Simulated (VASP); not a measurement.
# NbPbS3 (Pm-3m) in VASP: single point with PBEsol

Aim: the single point of NbPbS3 with PBEsol.

Program: VASP 6.6.1. These are calculated values, not measurements. Logs are shortened: lines on timing, memory, paths and dates and some standing lists are left out, and cuts for length are marked.

### 1 Starting point

Symmetry: Pm-3m, No. 221, cubic system. Conventional cell: a = 4.783 Å, b = 4.783 Å, c = 4.783 Å, α = 90.00°, β = 90.00°, γ = 90.00°. Pb (site symmetry m-3m) is surrounded by 12 S at 3.38 Å. Nb (site symmetry m-3m) is surrounded by 6 S at 2.39 Å. S (site symmetry 4/mmm) has 2 Nb at 2.39 Å as nearest neighbours.

The cell was built by a generator and needn't be a form met in nature.

### 2 Single point, PBEsol

INCAR

```
SYSTEM = NbPbS3
PREC = Accurate ; ENCUT = 520
EDIFF = 1E-6 ; ISMEAR = 0
SIGMA = 0.08 ; LREAL = .False.
LASPH = .True. ; NELM = 100
ALGO = Normal ; ISIF = 2
LWAVE = .False. ; LCHARG = .False.
GGA = PS ; NBANDS = 30
```

KPOINTS

```
Automatic mesh
0
Gamma
  6 6 6
  0 0 0
```

POSCAR

```
NbPbS3
1.0
    0.0000000000     -4.7833978600      0.0000000000
    0.0000000000      0.0000000000      4.7833978600
   -4.7833978600      0.0000000000      0.0000000000
Pb Nb S
1 1 3
Direct
    0.0000000000      0.0000000000      0.0000000000
    0.5000000000      0.5000000000      0.5000000000
    0.5000000000      0.5000000000      0.0000000000
    0.5000000000      0.0000000000      0.5000000000
    0.0000000000      0.5000000000      0.5000000000
```

Potentials or basis: VASP PAW PBE potentials, release 64 (Pb_d, Nb_sv, S).

On the command line:

```console
$ cat potpaw_PBE.64/Pb_d/POTCAR potpaw_PBE.64/Nb_sv/POTCAR potpaw_PBE.64/S/POTCAR > POTCAR
$ mpirun -np 1 vasp_std > vasp.out
```

OUTCAR:

```text
SYSTEM = NbPbS3
   PREC = Accurate
   ENCUT = 520
   EDIFF = 1E-6
   ISMEAR = 0
   LREAL = .False.
   LASPH = .True.
   NELM = 100
   ISIF = 2
   GGA = PS

 ion  position               nearest neighbor table
   1  0.000  0.000  0.000-   3 3.38   4 3.38   5 3.38   4 3.38   5 3.38   3 3.38   5 3.38   5 3.38
                             3 3.38   4 3.38   4 3.38   3 3.38
   2  0.500  0.500  0.500-   3 2.39   4 2.39   5 2.39   3 2.39   4 2.39   5 2.39
   3  0.500  0.500  0.000-   2 2.39   2 2.39   1 3.38   1 3.38   1 3.38   1 3.38
   4  0.500  0.000  0.500-   2 2.39   2 2.39   1 3.38   1 3.38   1 3.38   1 3.38
   5  0.000  0.500  0.500-   2 2.39   2 2.39   1 3.38   1 3.38   1 3.38   1 3.38

  LATTYP: Found a simple cubic cell.
 ALAT       =     4.7833978600

  Lattice vectors:

 A1 = (   0.0000000000,  -4.7833978600,   0.0000000000)
 A2 = (   0.0000000000,   0.0000000000,   4.7833978600)
 A3 = (  -4.7833978600,   0.0000000000,   0.0000000000)

Analysis of symmetry for initial positions (statically):
=====================================================================
 Subroutine PRICEL returns:
 Original cell was already a primitive cell.

 Routine SETGRP: Setting up the symmetry group for a
 simple cubic supercell.

 Subroutine GETGRP returns: Found 48 space group operations
 (whereof 48 operations were pure point group operations)
 out of a pool of 48 trial point group operations.

The static configuration has the point symmetry O_h .

Analysis of symmetry for dynamics (positions and initial velocities):
=====================================================================
 Subroutine PRICEL returns:
 Original cell was already a primitive cell.

 Routine SETGRP: Setting up the symmetry group for a
 simple cubic supercell.

 Subroutine GETGRP returns: Found 48 space group operations
 (whereof 48 operations were pure point group operations)
 out of a pool of 48 trial point group operations.

The dynamic configuration has the point symmetry O_h .

 Subroutine INISYM returns: Found 48 space group operations
 (whereof 48 operations are pure point group operations),
 and found     1 'primitive' translations

----------------------------------------------------------------------------------------

                                     Primitive cell

  volume of cell :     109.4484

  direct lattice vectors                    reciprocal lattice vectors
     0.000000000 -4.783397860  0.000000000     0.000000000 -0.209056413  0.000000000
     0.000000000  0.000000000  4.783397860     0.000000000  0.000000000  0.209056413
    -4.783397860  0.000000000  0.000000000    -0.209056413  0.000000000  0.000000000

  length of vectors
     4.783397860  4.783397860  4.783397860     0.209056413  0.209056413  0.209056413

  position of ions in fractional coordinates (direct lattice)
     0.000000000  0.000000000  0.000000000
     0.500000000  0.500000000  0.500000000
     0.500000000  0.500000000  0.000000000
     0.500000000  0.000000000  0.500000000
     0.000000000  0.500000000  0.500000000

  ion indices of the primitive-cell ions
   primitive index   ion index
                 1           1
                 2           2
                 3           3
                 4           4
                 5           5

----------------------------------------------------------------------------------------

 KPOINTS: Automatic mesh

Automatic generation of k-mesh.
 Grid dimensions read from file:
 generate k-points for:    6    6    6

 Generating k-lattice:

  Cartesian coordinates                     Fractional coordinates (reciprocal lattice)
     0.000000000 -0.034842736  0.000000000     0.166666667  0.000000000  0.000000000
     0.000000000  0.000000000  0.034842736     0.000000000  0.166666667  0.000000000
    -0.034842736  0.000000000  0.000000000     0.000000000  0.000000000  0.166666667

  Length of vectors
     0.034842736  0.034842736  0.034842736

  Shift w.r.t. Gamma in fractional coordinates (k-lattice)
     0.000000000  0.000000000  0.000000000

 Subroutine IBZKPT returns following result:
 ===========================================

 Found     20 irreducible k-points:

 Following reciprocal coordinates:
            Coordinates               Weight
  0.000000  0.000000  0.000000      1.000000
  0.166667  0.000000  0.000000      6.000000
  0.333333  0.000000  0.000000      6.000000
  0.500000  0.000000  0.000000      3.000000
  0.166667  0.166667  0.000000     12.000000
  0.333333  0.166667  0.000000     24.000000
[... 12 lines left out ...]
  0.500000  0.500000  0.333333      6.000000
  0.500000  0.500000  0.500000      1.000000
   k-points           NKPTS =     20   k-points in BZ     NKDIM =     20   number of bands    NBANDS=     30
   number of dos      NEDOS =    301   number of ions     NIONS =      5
   total plane-waves  NPLWV =  46656
   dimension x,y,z NGX =    36 NGY =   36 NGZ =   36
   dimension x,y,z NGXF=    72 NGYF=   72 NGZF=   72
   ions per type =               1   1   3
   NGX,Y,Z   is equivalent  to a cutoff of  12.51, 12.51, 12.51 a.u.
   NGXF,Y,Z  is equivalent  to a cutoff of  25.02, 25.02, 25.02 a.u.
 SYSTEM =  NbPbS3
   PREC   = accura    normal or accurate (medium, high low for compatibility)
   ISTART =      0    job   : 0-new  1-cont  2-samecut
   ICHARG =      2    charge: 1-file 2-atom 10-const
   ISPIN  =      1    spin polarized calculation?
   LNONCOLLINEAR =      F non collinear calculations
   LSORBIT =      F    spin-orbit coupling
   LASPH  =      T    aspherical Exc in radial PAW
   ENCUT  =  520.0 eV  38.22 Ry    6.18 a.u.   8.89  8.89  8.89*2*pi/ulx,y,z
   NELM   =    100;   NELMIN=  2; NELMDL= -5     # of ELM steps
   EDIFF  = 0.1E-05   stopping-criterion for ELM
   LREAL  =      F    real-space projection
   EDIFFG = 0.1E-04   stopping-criterion for IOM
   NSW    =      0    number of steps for IOM
   IBRION =     -1    ionic relax: 0-MD 1-quasi-New 2-CG
   NFREE  =      0    steps in history (QN), initial steepest desc. (CG)
   ISIF   =      2    stress and relaxation
   ISYM   =      2    0-nonsym 1-usesym 2-fastsym
   POTIM  = 0.5000    time-step for ionic-motion
   TEBEG  =    0.0;   TEEND  =   0.0 temperature during run
   PSTRESS=    0.0 pullay stress
   NELECT =      45.0000    total number of electrons
   NUPDOWN=      -1.0000    fix difference up-down
   EMIN   =  10.00;   EMAX   =-10.00  energy-range for DOS
   EFERMI =   0.00;   METHOD = LEGACY
   ISMEAR =     0;   SIGMA  =   0.08  broadening in eV -4-tet -1-fermi 0-gaus
   EFERMI_NEDOS =   21; number of points for ismear=-14 and -15
   IALGO  =     38    algorithm
   IMIX   =      4    mixing-type and parameters
     AMIX     =   0.40;   BMIX     =  1.00
     AMIX_MAG =   1.60;   BMIX_MAG =  1.00
  volume/ion in A,a.u.               =      21.89       147.72
  Fermi-wavevector in a.u.,A,eV,Ry     =   1.217332  2.300425 20.162447  1.481898
  Thomas-Fermi vector in A             =   2.352656
   LORBIT       =      0    0 simple, 1 ext, 2 COOP (PROOUT), +10 PAW based schemes
   GGA     = PS    functional components
   LHFCALC =     F    Hartree Fock is set to
   AEXX    =    0.0000 exact exchange contribution
   IVDW    =     0    specifies the selected vdW correction
   LEPSILON=     F    determine dielectric tensor
   LRPA    =     F    only Hartree local field effects (RPA)
 non-spin polarized calculation
 Gauss-broadening in eV      SIGMA  =   0.08
  energy-cutoff  :      520.00
  volume of cell :      109.45
 maximum number of plane-waves:      3016
 NGX is ok and might be reduce to    36
   NGX = 17   NGY = 17   NGZ = 17

 number of electron      45.0000013 magnetization

 Free energy of the ion-electron system (eV)
  ---------------------------------------------------
  ext. energy  EPLUGINS =         0.00000000
  ---------------------------------------------------
  free energy    TOTEN  =       -31.05110320 eV

  energy without entropy =      -31.03965759  energy(sigma->0) =      -31.04538040

 E-fermi :   6.7747     XC(G=0): -10.3729

 val. band max:        6.7350219832   @ k =   0.3333   0.1667   0.0000
 cond. band min:       6.7775293597   @ k =   0.5000   0.1667   0.0000
 fundamental gap:      0.0425073766
 Fermi energy:         6.7746504392

 k-point     1 :       0.0000    0.0000    0.0000
  band No.  band energies     occupation
      1     -48.9574      2.00000
      2     -25.1081      2.00000
      3     -25.1081      2.00000
      4     -25.1081      2.00000
      5     -11.1384      2.00000
      6     -11.1384      2.00000
[... 22 lines left out ...]
     29      10.1131      0.00000
     30      10.1131      0.00000

 k-point     2 :       0.1667    0.0000    0.0000
  band No.  band energies     occupation
      1     -48.9574      2.00000
      2     -25.1124      2.00000
      3     -25.1080      2.00000
      4     -25.1080      2.00000
      5     -11.1374      2.00000
      6     -11.1352      2.00000
[... 22 lines left out ...]
     29       9.7154      0.00000
     30       9.7154      0.00000

 k-point     3 :       0.3333    0.0000    0.0000
  band No.  band energies     occupation
      1     -48.9572      2.00000
      2     -25.1211      2.00000
      3     -25.1078      2.00000
      4     -25.1078      2.00000
      5     -11.1353      2.00000
      6     -11.1288      2.00000
[... 22 lines left out ...]
     29       9.1334      0.00000
     30      10.1418      0.00000

 k-point     4 :       0.5000    0.0000    0.0000
  band No.  band energies     occupation
      1     -48.9571      2.00000
      2     -25.1254      2.00000
      3     -25.1077      2.00000
      4     -25.1077      2.00000
      5     -11.1343      2.00000
      6     -11.1257      2.00000
[... 22 lines left out ...]
     29       9.0574      0.00000
     30      10.3792      0.00000

 k-point     5 :       0.1667    0.1667    0.0000
  band No.  band energies     occupation
      1     -48.9573      2.00000
      2     -25.1124      2.00000
      3     -25.1123      2.00000
      4     -25.1079      2.00000
      5     -11.1355      2.00000
      6     -11.1331      2.00000
[... 22 lines left out ...]
     29       9.3113      0.00000
     30      10.2316      0.00000
[... 394 lines left out ...]
     29      12.3001      0.00000
     30      12.3001      0.00000

 k-point    18 :       0.5000    0.3333    0.3333
  band No.  band energies     occupation
      1     -48.9567      2.00000
      2     -25.1247      2.00000
      3     -25.1203      2.00000
      4     -25.1203      2.00000
      5     -11.1347      2.00000
      6     -11.1339      2.00000
[... 22 lines left out ...]
     29      12.1446      0.00000
     30      12.8288      0.00000

 k-point    19 :       0.5000    0.5000    0.3333
  band No.  band energies     occupation
      1     -48.9567      2.00000
      2     -25.1246      2.00000
      3     -25.1246      2.00000
      4     -25.1202      2.00000
      5     -11.1372      2.00000
      6     -11.1338      2.00000
[... 22 lines left out ...]
     29      12.1983      0.00000
     30      13.1440      0.00000

 k-point    20 :       0.5000    0.5000    0.5000
  band No.  band energies     occupation
      1     -48.9566      2.00000
      2     -25.1245      2.00000
      3     -25.1245      2.00000
      4     -25.1245      2.00000
      5     -11.1365      2.00000
      6     -11.1365      2.00000
[... 22 lines left out ...]
     29      12.4910      0.00000
     30      12.4910      0.00000

------------------------ aborting loop because EDIFF is reached ----------------------------------------

  FORCE on cell =-STRESS in cart. coord.  units (eV):
  Direction    XX          YY          ZZ          XY          YZ          ZX
  --------------------------------------------------------------------------------------
  -------------------------------------------------------------------------------------
  Total       -0.0607440     -0.0607440     -0.0607440     -0.0000000     -0.0000000      0.0000000
  in kB       -0.8892097     -0.8892097     -0.8892097     -0.0000000     -0.0000000      0.0000000
  external PRESSURE =      -0.8892097 kB  Pullay stress =       0.0000000 kB

 VOLUME and BASIS-vectors are now :
 -----------------------------------------------------------------------------
  energy-cutoff  :      520.00
  volume of cell :      109.45
      direct lattice vectors                 reciprocal lattice vectors
     0.000000000 -4.783397860  0.000000000     0.000000000 -0.209056413  0.000000000
     0.000000000  0.000000000  4.783397860     0.000000000  0.000000000  0.209056413
    -4.783397860  0.000000000  0.000000000    -0.209056413  0.000000000  0.000000000

 POSITION                                       TOTAL-FORCE (eV/Angst)
 -----------------------------------------------------------------------------------
      0.00000      0.00000      0.00000         0.000000      0.000000      0.000000
     -2.39170     -2.39170      2.39170         0.000000      0.000000      0.000000
      0.00000     -2.39170      2.39170         0.000000      0.000000      0.000000
     -2.39170     -2.39170      0.00000         0.000000      0.000000      0.000000
     -2.39170      0.00000      2.39170         0.000000      0.000000      0.000000
 -----------------------------------------------------------------------------------
    total drift:                               -0.000000     -0.000000      0.000000

  FREE ENERGIE OF THE ION-ELECTRON SYSTEM (eV)
  ---------------------------------------------------
  free  energy   TOTEN  =       -31.0511031996 eV

  energy  without entropy=      -31.0396575916  energy(sigma->0) =      -31.04538040
```

It took 28 s on 1 thread of Intel Xeon 6975P-C (Granite Rapids), shared host; peak memory 0.23 GiB.

What came out:

```
Free energy            : -31.0511 eV
Pressure               : -0.1 GPa
Band gap on the k mesh : none (metal or under the smearing width)
```

Caveat: the PAW data sets were made with another functional, which shifts forces and pressure a little. The run has no spin-orbit coupling, so splittings on Pb are missing.
